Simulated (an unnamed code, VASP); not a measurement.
Two plane-wave programs on B2SbIr2

The input INCAR:

```
  PREC = Accurate
  ENCUT = 520
  EDIFF = 1E-7
  ISMEAR = -1
  SIGMA = 0.1
  LREAL = False
  LASPH = True
  NELM = 100
  ALGO = Normal
  ISIF = 2
  LWAVE = False
  LCHARG = False
  GGA = PE
  NBANDS = 22
```

Contents of KPOINTS:

```
regular mesh
0
Gamma
  5 5 3
```

Contents of POSCAR:

```
B2SbIr2
1.0
   -0.0034070000      3.7857260000     -0.0021020000
    3.7935520000     -0.0034070000     -0.0377150000
    1.9497380000      1.8942060000     -5.5250160000
Ir B Sb
2 2 1
Direct
    0.7559400000      0.2364610000      0.4962960000
    0.2427540000      0.7400400000      0.5091060000
    0.3817070000      0.3912370000      0.2491710000
    0.6109970000      0.6176270000      0.7472530000
    0.9936190000      0.0068410000      0.9980760000
```

Input for the unnamed code:

```yaml
crystal:
  lattice:
    - [-0.003407, 3.785726, -0.002102]
    - [3.793552, -0.003407, -0.037715]
    - [1.949738, 1.894206, -5.525016]
  atoms:
    - { symbol: Ir, position: [0.75594, 0.236461, 0.496296] }
    - { symbol: Ir, position: [0.242754, 0.74004, 0.509106] }
    - { symbol: B, position: [0.381707, 0.391237, 0.249171] }
    - { symbol: B, position: [0.610997, 0.617627, 0.747253] }
    - { symbol: Sb, position: [0.993619, 0.006841, 0.998076] }
kpoints:
  mp_grid: { grid: [5, 5, 3], shift: [0.0, 0.0, 0.0] }
magnetization:
  spin_polarized: false
scf:
  occupations: { method: fermi_dirac }
  lower_state_search: "off"
  max_iter: 200
hamiltonian:
  pseudopotentials: { kind: paw }
  xc: pbe
basis:
  ecutwfc: 420
  fft_grid_basis: typed
output:
  forces: true
  stress: true
  eigenvalues: true
  populations: true
  elf: true
  write_potential: true
  volumetric_format: npy
  dos:
    e_range: [-12, 8]
    de: 0.05
    projected: { site_lists: { B: [B], Ir: [Ir], Sb: [Sb] } }
  write_density: true
checkpoint:
  read: saved_state
```

The cell was built by a generator and needn't be a form met in nature.

Alike in both runs: task single point; functional PBE; k mesh 5 × 5 × 3; no spin polarisation.

```csv
,VASP,unnamed code
version,VASP 6.6.1,unnamed code
potentials or method,"VASP PAW PBE potentials, release 64 (Ir, B, Sb)",PAW plane waves
plane-wave cutoff (eV),520,420
occupations,"fermi-dirac, width 0.1 eV",fermi-dirac
valence electrons in the cell,29,55
```

```csv
,VASP,unnamed code,unnamed code less VASP
pressure (GPa),-15.4,-15.5,-0.06
largest component of the traceless stress (GPa),14.00,13.87,-0.130
rms of the force components (eV/Å),0.988,0.998,+0.0107
```

Atom by atom the forces differ by 0.012 eV/Å (rms over components). The two sets of potentials don't hold the same shells in valence.

Caveats: the k mesh is coarse (spacing up to 0.38 Å⁻¹), so the values aren't converged; so large a pressure means that the cell lies far from this level's equilibrium, or that cutoff or potentials fall short (VASP); forces of over 1 eV/Å show positions far from the minimum, so gaps and moduli don't describe the material at rest. Spin-orbit coupling is left out, which matters for the levels of Ir, Sb.

Time and hardware:

|  | unnamed code | VASP |
| --- | --- | --- |
| wall time | 11 s | not given |
| run on | 2 threads | 1 core |
| processor | Arm Neoverse N1 | Intel Xeon 6975P-C (Granite Rapids) |
| launch command | `dft run input.yaml --threads 2 --pin off --max-ram 2560MiB --backend cpu --events-out ev --progress --plain --runs-dir out` | `mpirun -np 1 vasp_std > vasp.out` |

Each run was timed once on a host shared with other jobs, which can slow it. A time includes anything else that the run computed. The unnamed code was a development build. These times show the scale of the cost.
